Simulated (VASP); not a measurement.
```
Os
1.0
    1.35923    -2.30928     0.00000
    1.35923     2.30928     0.00000
    0.00000     0.00000     4.44332
Os
2
Direct
  0.33333   0.66667   0.25000
  0.67470   0.34136   0.75000
```

The base run (VASP): PBE GGA, plane waves, VASP's PBE PAW potentials (set 64). Run with 400 eV cut-off, 14×14×8 Γ-centred mesh, first-order Methfessel-Paxton smearing of 0.10 eV, potentials Os.

The base run took about 50 core-seconds. The timings are rough (shared machines, no repeats); factors under 2 mean little.

Pressures at a finite cut-off, 400 eV in the base run, hold a Pulay part. The rows that change only ENCUT show how far the pressure moves with the cut-off.

| setting | cost over the base run | electronic steps | bands | pressure (GPa) |
|---|---|---|---|---|
| base run | reference | 12 | 12 | 10.19 |
| ENCUT = 520 | within a factor of 2 | 12 | 12 | 10.24 |
| ENCUT = 520, POTCAR Os_pv (PBE.64 set) | within a factor of 2 | 12 | 18 | 12.84 |
| ENCUT = 800 | (withheld) | 12 | 12 | (withheld) |

### Question
What belongs in the gaps?

### Answer

- ENCUT = 800, cost over the base run: about 3 times
- ENCUT = 800, pressure (GPa): 10.43

Left out are runs that failed, have no time on record or changed the cell.

The crystal is elemental Os in the hcp structure. The cell was not relaxed at this level, it is distorted from the ideal structure.
